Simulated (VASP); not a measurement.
# MoPd (F-43m) in VASP: further runs

The runs below take MoPd through relaxation of cell and atoms, single point, with PBE.

Everything below comes from runs of VASP 6.6.1. Logs are shortened: lines on timing, memory, paths and dates and some standing lists are left out, and cuts for length are marked.

### Step 1. The cell of the first run

The structure is cubic, space group F-43m (No. 216). The conventional cell has a = 5.336 Å, b = 5.336 Å, c = 5.336 Å, α = 90.00°, β = 90.00°, γ = 90.00°. Mo (site symmetry -43m) has 4 Pd at 2.31 Å within 3.1 Å. Pd (site symmetry -43m) has 4 Mo at 2.31 Å within 3.1 Å.

The cell was generated, and may not be a known phase.

### Step 2. Relaxation of cell and atoms, PBE

INCAR

```
SYSTEM = MoPd
PREC = Accurate ; ENCUT = 500
EDIFF = 1E-7 ; ISMEAR = 0
SIGMA = 0.1 ; LREAL = .False.
LASPH = .True. ; NELM = 120
ALGO = Normal ; ISIF = 3
LWAVE = .False. ; LCHARG = .False.
GGA = PE ; IBRION = 2
NSW = 90 ; EDIFFG = -0.04
GGA_COMPAT = .False. ; NELMIN = 4
```

KPOINTS

```
Automatic mesh
0
Gamma
  6 6 6
  0 0 0
```

POSCAR

```
MoPd
1.0
    0.0000000000      2.6682350700      2.6682350700
    2.6682350700      0.0000000000      2.6682350700
    2.6682350700      2.6682350700      0.0000000000
Mo Pd
1 1
Direct
    0.5000000000      0.5000000000      0.5000000000
    0.7500000000      0.7500000000      0.7500000000
```

Potentials or basis: VASP PAW PBE potentials, release 64 (Mo_sv, Pd).

Run with:

```sh
$ cat potpaw_PBE.64/Mo_sv/POTCAR potpaw_PBE.64/Pd/POTCAR > POTCAR
$ mpirun -np 1 vasp_std > vasp.out
```

OUTCAR:

```text
SYSTEM = MoPd
   PREC = Accurate
   ENCUT = 500
   EDIFF = 1E-7
   ISMEAR = 0
   LREAL = .False.
   LASPH = .True.
   NELM = 120
   ISIF = 3
   GGA = PE
   IBRION = 2
   NSW = 90
   EDIFFG = -0.04
   NELMIN = 4

 ion  position               nearest neighbor table
   1  0.500  0.500  0.500-   2 2.31   2 2.31   2 2.31   2 2.31
   2  0.750  0.750  0.750-   1 2.31   1 2.31   1 2.31   1 2.31

  LATTYP: Found a face centered cubic cell.
 ALAT       =     5.3364701400

  Lattice vectors:

 A1 = (   0.0000000000,   2.6682350700,   2.6682350700)
 A2 = (   2.6682350700,   0.0000000000,   2.6682350700)
 A3 = (   2.6682350700,   2.6682350700,   0.0000000000)

Analysis of symmetry for initial positions (statically):
=====================================================================
 Subroutine PRICEL returns:
 Original cell was already a primitive cell.

 Routine SETGRP: Setting up the symmetry group for a
 face centered cubic supercell.

 Subroutine GETGRP returns: Found 24 space group operations
 (whereof 24 operations were pure point group operations)
 out of a pool of 48 trial point group operations.

The static configuration has the point symmetry T_d .

Analysis of symmetry for dynamics (positions and initial velocities):
=====================================================================
 Subroutine PRICEL returns:
 Original cell was already a primitive cell.

 Routine SETGRP: Setting up the symmetry group for a
 face centered cubic supercell.

 Subroutine GETGRP returns: Found 24 space group operations
 (whereof 24 operations were pure point group operations)
 out of a pool of 48 trial point group operations.

The dynamic configuration has the point symmetry T_d .

 Subroutine INISYM returns: Found 24 space group operations
 (whereof 24 operations are pure point group operations),
 and found     1 'primitive' translations

----------------------------------------------------------------------------------------

                                     Primitive cell

  volume of cell :      37.9929

  direct lattice vectors                    reciprocal lattice vectors
     0.000000000  2.668235070  2.668235070    -0.187389786  0.187389786  0.187389786
     2.668235070  0.000000000  2.668235070     0.187389786 -0.187389786  0.187389786
     2.668235070  2.668235070  0.000000000     0.187389786  0.187389786 -0.187389786

  length of vectors
     3.773454224  3.773454224  3.773454224     0.324568631  0.324568631  0.324568631

  position of ions in fractional coordinates (direct lattice)
     0.500000000  0.500000000  0.500000000
     0.750000000  0.750000000  0.750000000

  ion indices of the primitive-cell ions
   primitive index   ion index
                 1           1
                 2           2

----------------------------------------------------------------------------------------

 KPOINTS: Automatic mesh

Automatic generation of k-mesh.
 Grid dimensions read from file:
 generate k-points for:    6    6    6

 Generating k-lattice:

  Cartesian coordinates                     Fractional coordinates (reciprocal lattice)
    -0.031231631  0.031231631  0.031231631     0.166666667  0.000000000  0.000000000
     0.031231631 -0.031231631  0.031231631     0.000000000  0.166666667  0.000000000
     0.031231631  0.031231631 -0.031231631     0.000000000  0.000000000  0.166666667

  Length of vectors
     0.054094772  0.054094772  0.054094772

  Shift w.r.t. Gamma in fractional coordinates (k-lattice)
     0.000000000  0.000000000  0.000000000

 Subroutine IBZKPT returns following result:
 ===========================================

 Found     16 irreducible k-points:

 Following reciprocal coordinates:
            Coordinates               Weight
  0.000000  0.000000  0.000000      1.000000
  0.166667  0.000000  0.000000      8.000000
  0.333333  0.000000  0.000000      8.000000
  0.500000  0.000000  0.000000      4.000000
  0.166667  0.166667  0.000000      6.000000
  0.333333  0.166667  0.000000     24.000000
[... 8 lines left out ...]
 -0.333333  0.333333  0.166667     24.000000
 -0.333333  0.500000  0.166667     12.000000
   k-points           NKPTS =     16   k-points in BZ     NKDIM =     16   number of bands    NBANDS=     16
   number of dos      NEDOS =    301   number of ions     NIONS =      2
   total plane-waves  NPLWV =  21952
   dimension x,y,z NGX =    28 NGY =   28 NGZ =   28
   dimension x,y,z NGXF=    56 NGYF=   56 NGZF=   56
   ions per type =               1   1
   NGX,Y,Z   is equivalent  to a cutoff of  12.34, 12.34, 12.34 a.u.
   NGXF,Y,Z  is equivalent  to a cutoff of  24.67, 24.67, 24.67 a.u.
 SYSTEM =  MoPd
   PREC   = accura    normal or accurate (medium, high low for compatibility)
   ISTART =      0    job   : 0-new  1-cont  2-samecut
   ICHARG =      2    charge: 1-file 2-atom 10-const
   ISPIN  =      1    spin polarized calculation?
   LNONCOLLINEAR =      F non collinear calculations
   LSORBIT =      F    spin-orbit coupling
   LASPH  =      T    aspherical Exc in radial PAW
   ENCUT  =  500.0 eV  36.75 Ry    6.06 a.u.   6.88  6.88  6.88*2*pi/ulx,y,z
   NELM   =    120;   NELMIN=  4; NELMDL= -5     # of ELM steps
   EDIFF  = 0.1E-06   stopping-criterion for ELM
   LREAL  =      F    real-space projection
   EDIFFG = -.4E-01   stopping-criterion for IOM
   NSW    =     90    number of steps for IOM
   IBRION =      2    ionic relax: 0-MD 1-quasi-New 2-CG
   NFREE  =      1    steps in history (QN), initial steepest desc. (CG)
   ISIF   =      3    stress and relaxation
   ISYM   =      2    0-nonsym 1-usesym 2-fastsym
   POTIM  = 0.5000    time-step for ionic-motion
   TEBEG  =    0.0;   TEEND  =   0.0 temperature during run
   PSTRESS=    0.0 pullay stress
   NELECT =      24.0000    total number of electrons
   NUPDOWN=      -1.0000    fix difference up-down
   EMIN   =  10.00;   EMAX   =-10.00  energy-range for DOS
   EFERMI =   0.00;   METHOD = LEGACY
   ISMEAR =     0;   SIGMA  =   0.10  broadening in eV -4-tet -1-fermi 0-gaus
   EFERMI_NEDOS =   21; number of points for ismear=-14 and -15
   IALGO  =     38    algorithm
   IMIX   =      4    mixing-type and parameters
     AMIX     =   0.40;   BMIX     =  1.00
     AMIX_MAG =   1.60;   BMIX_MAG =  1.00
  volume/ion in A,a.u.               =      19.00       128.19
  Fermi-wavevector in a.u.,A,eV,Ry     =   1.404681  2.654463 26.846060  1.973130
  Thomas-Fermi vector in A             =   2.527219
   LORBIT       =      0    0 simple, 1 ext, 2 COOP (PROOUT), +10 PAW based schemes
   GGA     = PE    functional components
   LHFCALC =     F    Hartree Fock is set to
   AEXX    =    0.0000 exact exchange contribution
   IVDW    =     0    specifies the selected vdW correction
   LEPSILON=     F    determine dielectric tensor
   LRPA    =     F    only Hartree local field effects (RPA)
 conjugate gradient relaxation of ions
 non-spin polarized calculation
 Gauss-broadening in eV      SIGMA  =   0.10
  energy-cutoff  :      500.00
  volume of cell :       37.99
 maximum number of plane-waves:       982
   NGX = 13   NGY = 13   NGZ = 13

--------------------------------------- Ionic step        1  -------------------------------------------

 number of electron      24.0000000 magnetization

 Free energy of the ion-electron system (eV)
  ---------------------------------------------------
  ext. energy  EPLUGINS =         0.00000000
  ---------------------------------------------------
  free energy    TOTEN  =       -12.40847622 eV

  energy without entropy =      -12.38881786  energy(sigma->0) =      -12.39864704

------------------------ aborting loop because EDIFF is reached ----------------------------------------

  FORCE on cell =-STRESS in cart. coord.  units (eV):
  Direction    XX          YY          ZZ          XY          YZ          ZX
  --------------------------------------------------------------------------------------
  -------------------------------------------------------------------------------------
  Total        7.7985127      7.7985127      7.7985127      0.0000000      0.0000000     -0.0000000
  in kB      328.8668556    328.8668556    328.8668556      0.0000000      0.0000000     -0.0000000
  external PRESSURE =     328.8668556 kB  Pullay stress =       0.0000000 kB
[... 21 lines left out ...]
  energy  without entropy=      -12.3888178587  energy(sigma->0) =      -12.39864704

--------------------------------------- Ionic step        2  -------------------------------------------

 number of electron      24.0000002 magnetization

 E-fermi :   3.1367     XC(G=0):  -9.0780

 val. band max:        3.1190119492   @ k =   0.3333   0.1667   0.0000
 cond. band min:       3.1756101140   @ k =   0.3333   0.1667   0.0000
 fundamental gap:      0.0565981648
 Fermi energy:         3.1366628200

 k-point     1 :       0.0000    0.0000    0.0000
  band No.  band energies     occupation
      1     -58.0499      2.00000
      2     -32.0864      2.00000
      3     -32.0864      2.00000
      4     -32.0864      2.00000
      5      -0.9735      2.00000
      6       0.1581      2.00000
[... 8 lines left out ...]
     15       3.9314      0.00000
     16      12.2182      0.00000
[... 388 lines left out ...]
  energy  without entropy=      -13.0348843408  energy(sigma->0) =      -13.04834967

--------------------------------------- Ionic step        5  -------------------------------------------

 number of electron      24.0000008 magnetization

 Free energy of the ion-electron system (eV)
  ---------------------------------------------------
  ext. energy  EPLUGINS =         0.00000000
  ---------------------------------------------------
  free energy    TOTEN  =       -13.06212370 eV

  energy without entropy =      -13.03534966  energy(sigma->0) =      -13.04873668

 E-fermi :   6.3609     XC(G=0): -10.7150

 val. band max:        6.3078507196   @ k =   0.5000   0.3333   0.1667
 cond. band min:       6.3715380791   @ k =   0.5000   0.0000   0.0000
 fundamental gap:      0.0636873596
 Fermi energy:         6.3608632908

 k-point     1 :       0.0000    0.0000    0.0000
  band No.  band energies     occupation
      1     -54.6495      2.00000
      2     -28.7488      2.00000
      3     -28.7488      2.00000
      4     -28.7488      2.00000
      5       0.9181      2.00000
      6       1.9945      2.00000
[... 8 lines left out ...]
     15       7.8705      0.00000
     16      17.0701      0.00000
[... 312 lines left out ...]
  FREE ENERGIE OF THE ION-ELECTRON SYSTEM (eV)
  ---------------------------------------------------
  free  energy   TOTEN  =       -13.0621236992 eV

  energy  without entropy=      -13.0353496619  energy(sigma->0) =      -13.04873668

 reached required accuracy - stopping structural energy minimisation
```

Wall time 56 s (1 thread of Intel Xeon 8481C, shared host); peak memory 0.16 GiB.

Results:

| Item | Value |
| --- | --- |
| Free energy | -13.0621 eV |
| Relaxed volume | 22.77 Å³/atom |
| Relaxed cell | a = 4.008 Å, b = 4.008 Å, c = 4.008 Å, α = 60.00°, β = 60.00°, γ = 60.00° |
| Space group after relaxing (to 0.1 Å) | F-43m (No. 216) |
| Energy gained by relaxing | 326.8 meV/atom |
| Ionic steps | 5 |
| Pressure after relaxing | 0.0 GPa |
| Band gap on the k mesh | zero (bands 12 and 13 overlap by 1.07 eV) |

The path:
| step | energy change (eV) | largest force (eV/Å) | pressure (GPa) | volume (Å³) |
| --- | --- | --- | --- | --- |
| 1 | 0.0000 | 0.0000 | 32.89 | 37.99 |
| 2 | 0.7594 | 0.0000 | -17.76 | 63.72 |
| 3 | -0.6483 | 0.0000 | -2.05 | 46.36 |
| 4 | -0.6533 | 0.0000 | -0.50 | 45.73 |
| 5 | -0.6536 | 0.0000 | 0.01 | 45.53 |

Final structure:
```
Mo Pd
1.0
     0.00000    2.83423    2.83423
     2.83423    0.00000    2.83423
     2.83423    2.83423    0.00000
Mo Pd
1 1
Direct
  0.50000 0.50000 0.50000
  0.75000 0.75000 0.75000
```

Caveat: the volume moved by over 15 % at a fixed basis, so the end points are rough.

### Step 3. Single point, PBE

INCAR

```
ALGO = Normal ; EDIFF = 1E-6
ENCUT = 500 ; GGA = PE
GGA_COMPAT = F ; ISIF = 2
ISMEAR = 0 ; LASPH = T
LCHARG = T ; LELF = T
LREAL = F ; LVHAR = T
LWAVE = F ; NBANDS = 19
NELM = 120 ; PREC = Accurate
SIGMA = 0.1
```

KPOINTS

```
k-points
0
Gamma
  6 6 6
```

POSCAR is that of step 2.

Potentials or basis: VASP PAW PBE potentials, release 64 (Mo_sv, Pd).

Run with:

```sh
$ cat potpaw_PBE.64/Mo_sv/POTCAR potpaw_PBE.64/Pd/POTCAR > POTCAR
$ mpirun -np 1 vasp_std > vasp.out
```

It took 9.9 s on 1 thread of Intel Xeon 8481C, shared host; peak memory 0.16 GiB.

Results (log left out):

| Property | Result |
| --- | --- |
| Free energy | -12.4085 eV |
| Pressure | 32.9 GPa |
| Band gap on the k mesh | zero (bands 12 and 13 overlap by 1.29 eV) |

Levels at points of the mesh, in eV from the Fermi level:
```
           k point  band 9  band 10  band 11  band 12  band 13  band 14  band 15  band 16
(0.00, 0.00, 0.00)   -4.78    -4.78    -0.54    -0.54    -0.54     2.06     2.06    11.54
(0.50, 0.00, 0.00)   -5.03    -3.56    -0.92     0.08     0.08     1.79     1.79     3.42
(0.50, 0.50, 0.00)   -4.14    -1.95    -1.73     0.22     2.03     2.03     2.13     4.50
```

Caveat: the cell stands under pressure.

### Step 4. Single point, PBE

This run uses another cell than the first one, of 22.75 Å³/atom.

INCAR

```
PREC     = Accurate       # precision mode
ENCUT    = 500            # plane-wave cutoff, eV
EDIFF    = 1E-6           # SCF threshold, eV
ISMEAR   = 0              # smearing method
SIGMA    = 0.1            # smearing width, eV
LREAL    = F              # projectors in reciprocal space
LASPH    = T              # aspherical terms in the spheres
NELM     = 120            # most SCF steps
ALGO     = Normal         # electronic algorithm
ISIF     = 2              # what is computed and relaxed
LWAVE    = F              # write WAVECAR
LCHARG   = T              # write CHGCAR
GGA      = PE             # functional
LELF     = T              # ELF
LVHAR    = T            
NBANDS   = 19             # bands
GGA_COMPAT= F
```

KPOINTS

```
Automatic mesh
0
Gamma
  6 6 6
```

POSCAR

```
MoPd
1.0
    0.0000000000      2.8333499172      2.8333499172
    2.8333499172      0.0000000000      2.8333499172
    2.8333499172      2.8333499172      0.0000000000
Mo Pd
1 1
Direct
    0.5000000000      0.5000000000      0.5000000000
    0.7500000000      0.7500000000      0.7500000000
```

Run with:

```sh
$ cat potpaw_PBE.64/Mo_sv/POTCAR potpaw_PBE.64/Pd/POTCAR > POTCAR
$ mpirun -np 1 vasp_std > vasp.out
```

Wall time 15 s (1 thread of Intel Xeon 8481C, shared host); peak memory 0.17 GiB.

Results (log left out):

```yaml
Free_energy: -13.0650 eV
Pressure: 0.2 GPa
Band_gap_on_the_k_mesh: zero (bands 12 and 13 overlap by 1.07 eV)
```

Levels at points of the mesh, in eV from the Fermi level:
```csv
k point,band 8,band 9,band 10,band 11,band 12,band 13,band 14,band 15,band 16,band 17
"(0.00, 0.00, 0.00)",-4.08,-4.08,-4.08,-0.45,-0.45,-0.45,1.51,1.51,10.71,11.71
"(0.50, 0.00, 0.00)",-4.15,-4.15,-3.10,-0.71,0.01,0.01,1.35,1.35,2.68,9.05
"(0.50, 0.50, 0.00)",-4.20,-3.45,-1.75,-1.72,0.25,1.53,1.53,1.86,3.56,4.50
```

### Step 5. Summary

```tsv
task	cell	gap on the mesh (eV)	pressure (GPa)
relaxation of cell and atoms	relaxed from a = 3.773 Å, angles 60.0°, 2 atoms	none	0.0
single point	a = 3.773 Å, angles 60.0°, 2 atoms	none	32.9
single point	a = 4.007 Å, angles 60.0°, 2 atoms	none	0.2
```

Alike in all rows: level PBE; potentials or basis VASP PAW PBE potentials, release 64 (Mo_sv, Pd); no spin polarisation; k mesh 6 × 6 × 6; cutoff (eV) 500; smearing gaussian 0.1 eV.

Caveats: the volume moved by over 15 % at a fixed basis, so the end points are rough (at least some runs); the cell stands under pressure (at least some runs).

Total energies depend on the potentials used, so only differences within one code and one set of settings carry meaning.

The gap in the log of VASP goes by the Fermi energy; the results here count the filled bands.